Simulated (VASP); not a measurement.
Computed with PBE GGA, VASP's PBE PAW potentials (set 64) (plane waves; VASP).

Input for VASP

### POSCAR
```
TiPt3
1.0
  4.0006660000   0.0000000000   0.0000000000
  0.0000000000   4.0006660000   0.0000000000
  0.0000000000   0.0000000000   4.0006660000
Ti Pt
1 3
direct
  0.0000000000   0.0000000000   0.0000000000
  0.5000000000   0.5000000000   0.0000000000
  0.0000000000   0.5000000000   0.5000000000
  0.5000000000   0.0000000000   0.5000000000
```

**INCAR**
```
LASPH=.TRUE.
LCHARG=.FALSE.
ALGO=Normal   # blocked Davidson
NELM=100
LMAXMIX=6   # l cut-off of mixed one-centre charges
ISMEAR=0   # Gaussian
ISIF=2   # forces and stress, cell fixed
SYSTEM=TiPt3
SIGMA=0.136   # width (eV)
ENCUT=300   # plane-wave cut-off (eV)
LWAVE=.FALSE.
PREC=Accurate
GGA=PE   # PBE
EDIFF=1E-6
LREAL=.FALSE.
```

**KPOINTS**
```
Automatic mesh
0
G
 11 11 11
0 0 0
```

POTCAR, in this order: Ti_sv Pt (PBE.64 set). Program: vasp_std.

The resulting files:

**OSZICAR**
```
       N       E                     dE             d eps       ncg     rms          rms(c)
DAV:   1     0.277895729077E+03    0.27790E+03   -0.15270E+04  2808   0.122E+03
DAV:   2    -0.968762440791E+01   -0.28758E+03   -0.28136E+03  3110   0.348E+02
DAV:   3    -0.322095850145E+02   -0.22522E+02   -0.21922E+02  3901   0.881E+01
DAV:   4    -0.328668286959E+02   -0.65724E+00   -0.65515E+00  3493   0.163E+01
DAV:   5    -0.328863508009E+02   -0.19522E-01   -0.19506E-01  4026   0.261E+00    0.187E+01
DAV:   6    -0.313737185703E+02    0.15126E+01   -0.28726E+01  4092   0.338E+01    0.162E+01
DAV:   7    -0.303937106422E+02    0.98001E+00   -0.37655E+01  4281   0.355E+01    0.922E+00
DAV:   8    -0.296807368258E+02    0.71297E+00   -0.16901E+00  3964   0.909E+00    0.452E+00
DAV:   9    -0.295470662597E+02    0.13367E+00   -0.22992E+00  4287   0.793E+00    0.244E+00
DAV:  10    -0.294933469686E+02    0.53719E-01   -0.34240E-01  4233   0.373E+00    0.336E-01
DAV:  11    -0.294951425594E+02   -0.17956E-02   -0.45706E-03  3739   0.478E-01    0.417E-01
DAV:  12    -0.294933979452E+02    0.17446E-02   -0.11978E-02  4347   0.611E-01    0.502E-02
DAV:  13    -0.294933839822E+02    0.13963E-04   -0.25239E-04  3697   0.101E-01    0.698E-03
DAV:  14    -0.294933844022E+02   -0.42001E-06   -0.72937E-06  3481   0.191E-02
   1 F= -.29493384E+02 E0= -.29488237E+02  d E =-.102941E-01
```

### OUTCAR
```
------------------------ aborting loop because EDIFF is reached ----------------------------------------
  FORCE on cell =-STRESS in cart. coord.  units (eV):
  Direction    XX          YY          ZZ          XY          YZ          ZX
  --------------------------------------------------------------------------------------
  Total       -3.6972196     -3.6972196     -3.6972196      0.0000000     -0.0000000     -0.0000000
  in kB      -92.5100560    -92.5100560    -92.5100560      0.0000000     -0.0000000     -0.0000000
  external PRESSURE =     -92.5100560 kB  Pullay stress =       0.0000000 kB
  volume of cell :       64.03
      direct lattice vectors                 reciprocal lattice vectors
     4.000666000  0.000000000  0.000000000     0.249958382  0.000000000  0.000000000
     0.000000000  4.000666000  0.000000000     0.000000000  0.249958382  0.000000000
     0.000000000  0.000000000  4.000666000     0.000000000  0.000000000  0.249958382
 POSITION                                       TOTAL-FORCE (eV/Angst)
 -----------------------------------------------------------------------------------
      0.00000      0.00000      0.00000         0.000000      0.000000      0.000000
      2.00033      2.00033      0.00000         0.000000      0.000000      0.000000
      0.00000      2.00033      2.00033         0.000000      0.000000      0.000000
      2.00033      0.00000      2.00033         0.000000      0.000000      0.000000
 -----------------------------------------------------------------------------------
    total drift:                                0.000000     -0.000000     -0.000000
  FREE ENERGIE OF THE ION-ELECTRON SYSTEM (eV)
  ---------------------------------------------------
  free  energy   TOTEN  =       -29.4933844022 eV

  energy  without entropy=      -29.4830903514  energy(sigma->0) =      -29.48823738
```
(Selected blocks of OUTCAR.)

At this cut-off the stress carries a Pulay error, which pulls relaxed volumes low.

The structure comes from a computed database's TiPt3 entry; how it stands against other phases isn't given here. The cell was scaled from that entry's and not relaxed at this level. It is stretched: the large negative pressure means that it would shrink if relaxed, and isn't mainly Pulay error.
